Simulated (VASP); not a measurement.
Consider the following.

```
CELL_PARAMETERS angstrom
      0.00000     3.13465     3.13465
      3.13465     0.00000     3.13465
      3.13465     3.13465     0.00000
ATOMIC_POSITIONS crystal
  Hg 0.00000 0.00000 0.00000
  Se 0.23804 0.23804 0.26196
```

Computed with PBE GGA, VASP's PBE PAW potentials (set 64) (plane waves; VASP 6.6.1). Settings: 480 eV cut-off, 10×10×10 Γ-centred mesh, first-order Methfessel-Paxton smearing of 0.10 eV, potentials Hg Se.

### Question
Give the force on each atom (eV/Å).

### Answer

| atom | Fx | Fy | Fz |
|---|---|---|---|
| Hg1 | 0.000 | 0.000 | -0.192 |
| Se2 | 0.000 | 0.000 | 0.192 |

### Question
Give the stress tensor in GPa (positive for a compressed cell).

### Answer

```
0.13  0.68  0.00
0.68  0.13  0.00
0.00  0.00  0.04
```
The pressure is its mean diagonal, 0.10 GPa.

The compound is HgSe in the zinc blende structure. This cell was strained or had an atom moved on purpose.
